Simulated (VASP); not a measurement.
Calculation: PBEsol GGA, VASP's PBE PAW potentials (set 64) (plane waves; VASP 6.6.1).

VASP input:

File POSCAR:
```
ZrMnF6
1
    0.0000000000     4.0528820000     4.0528820000
    4.0528820000     0.0000000000     4.0528820000
    4.0528820000     4.0528820000     0.0000000000
Zr Mn F
1 1 6
Direct
  0.5000000000   0.5000000000   0.5000000000
  0.0000000000   0.0000000000   0.0000000000
  0.7450000000   0.2550000000   0.2550000000
  0.2550000000   0.7450000000   0.7450000000
  0.2550000000   0.7450000000   0.2550000000
  0.7450000000   0.2550000000   0.7450000000
  0.2550000000   0.2550000000   0.7450000000
  0.7450000000   0.7450000000   0.2550000000
```

### INCAR
```
# general
SYSTEM  = ZrMnF6
PREC    = Accurate
ENCUT   = 400
LREAL   = F
LASPH   = T

# electronic loop
EDIFF   = 1E-6
NELM    = 100
ALGO    = Normal
LMAXMIX = 4

# smearing
ISMEAR  = -1
SIGMA   = 0.02

# functional
GGA     = PS

# spin
ISPIN   = 2

# ions
ISIF    = 2

# output
LWAVE   = F
LCHARG  = F
LORBIT  = 11
```

KPOINTS:
```
Automatic
0
gamma
4 4 4
```

POTCAR, in this order: Zr_sv Mn_pv F (PBE.64 set). Program: vasp_std. The INCAR's line for the spin-polarised start is left out here.

Output

OSZICAR:
```
       N       E                     dE             d eps       ncg     rms          rms(c)
DAV:   1     0.640030464422E+03    0.64003E+03   -0.33232E+04  1442   0.131E+03
DAV:   2    -0.854006580145E+01   -0.64857E+03   -0.62736E+03  1652   0.410E+02
DAV:   3    -0.596689002206E+02   -0.51129E+02   -0.50890E+02  1790   0.124E+02
DAV:   4    -0.615184729869E+02   -0.18496E+01   -0.18459E+01  2006   0.178E+01
DAV:   5    -0.615790172749E+02   -0.60544E-01   -0.60539E-01  1698   0.227E+00    0.376E+01
DAV:   6    -0.560351983214E+02    0.55438E+01   -0.24921E+01  1584   0.343E+01    0.200E+01
DAV:   7    -0.560652942642E+02   -0.30096E-01   -0.23081E+00  1750   0.827E+00    0.108E+01
DAV:   8    -0.560074190656E+02    0.57875E-01   -0.29573E-01  1562   0.376E+00    0.436E+00
DAV:   9    -0.561084286509E+02   -0.10101E+00   -0.35408E-02  1648   0.138E+00    0.508E-01
DAV:  10    -0.561088143911E+02   -0.38574E-03   -0.17333E-02  1414   0.716E-01    0.313E-01
DAV:  11    -0.561098619501E+02   -0.10476E-02   -0.18388E-03  1584   0.348E-01    0.104E-01
DAV:  12    -0.561100747210E+02   -0.21277E-03   -0.17387E-04  1582   0.853E-02    0.306E-02
DAV:  13    -0.561101514186E+02   -0.76698E-04   -0.34825E-05  1474   0.372E-02    0.222E-02
DAV:  14    -0.561101642547E+02   -0.12836E-04   -0.10802E-05  1452   0.188E-02    0.774E-03
DAV:  15    -0.561101648111E+02   -0.55636E-06   -0.14038E-06  1104   0.875E-03
   1 F= -.56110165E+02 E0= -.56110165E+02  d E =-.520772E-13  mag=     5.0000
```

File OUTCAR:
```
------------------------ aborting loop because EDIFF is reached ----------------------------------------
  FORCE on cell =-STRESS in cart. coord.  units (eV):
  Direction    XX          YY          ZZ          XY          YZ          ZX
  --------------------------------------------------------------------------------------
  Total       -3.4699853     -3.4699853     -3.4699853     -0.0000000     -0.0000000      0.0000000
  in kB      -41.7557547    -41.7557547    -41.7557547     -0.0000000     -0.0000000      0.0000000
  external PRESSURE =     -41.7557547 kB  Pullay stress =       0.0000000 kB
  volume of cell :      133.14
      direct lattice vectors                 reciprocal lattice vectors
     0.000000000  4.052882000  4.052882000    -0.123369000  0.123369000  0.123369000
     4.052882000  0.000000000  4.052882000     0.123369000 -0.123369000  0.123369000
     4.052882000  4.052882000  0.000000000     0.123369000  0.123369000 -0.123369000
 POSITION                                       TOTAL-FORCE (eV/Angst)
 -----------------------------------------------------------------------------------
      4.05288      4.05288      4.05288        -0.000000      0.000000     -0.000000
      0.00000      0.00000      0.00000        -0.000000      0.000000     -0.000000
      2.06697      4.05288      4.05288        -0.349588      0.000000     -0.000000
      6.03879      4.05288      4.05288         0.349588      0.000000     -0.000000
      4.05288      2.06697      4.05288        -0.000000     -0.349588     -0.000000
      4.05288      6.03879      4.05288        -0.000000      0.349588     -0.000000
      4.05288      4.05288      2.06697        -0.000000      0.000000     -0.349588
      4.05288      4.05288      6.03879        -0.000000      0.000000      0.349588
 -----------------------------------------------------------------------------------
    total drift:                               -0.000000     -0.000000     -0.000000
  FREE ENERGIE OF THE ION-ELECTRON SYSTEM (eV)
  ---------------------------------------------------
  free  energy   TOTEN  =       -56.1101648111 eV

  energy  without entropy=      -56.1101648111  energy(sigma->0) =      -56.11016481

 total charge

# of ion       s       p       d       tot
------------------------------------------
    1        2.191   6.097   1.391   9.678
    2        0.166   6.163   4.968  11.297
    3        1.772   4.397   0.000   6.169
    4        1.772   4.397   0.000   6.169
    5        1.772   4.397   0.000   6.169
    6        1.772   4.397   0.000   6.169
    7        1.772   4.397   0.000   6.169
    8        1.772   4.397   0.000   6.169
--------------------------------------------------
tot         12.987  38.641   6.359  57.987

 magnetization (x)

# of ion       s       p       d       tot
------------------------------------------
    1        0.004   0.003   0.046   0.053
    2        0.017   0.019   4.526   4.562
    3        0.003   0.024   0.000   0.027
    4        0.003   0.024   0.000   0.027
    5        0.003   0.024   0.000   0.027
    6        0.003   0.024   0.000   0.027
    7        0.003   0.024   0.000   0.027
    8        0.003   0.024   0.000   0.027
--------------------------------------------------
tot          0.042   0.165   4.572   4.779
```
(Selected blocks of OUTCAR.)

At this cut-off the stress carries a Pulay error, which pulls relaxed volumes low. The run has a spin-polarised start. Other spin orders were not tried in this run.

The structure comes from a computed database's ZrMnF6 entry; how it stands against other phases isn't given here. The cell was not relaxed at this level: its lattice was scaled by 0.98 from the database entry's, which makes the volume 5.9 % smaller.
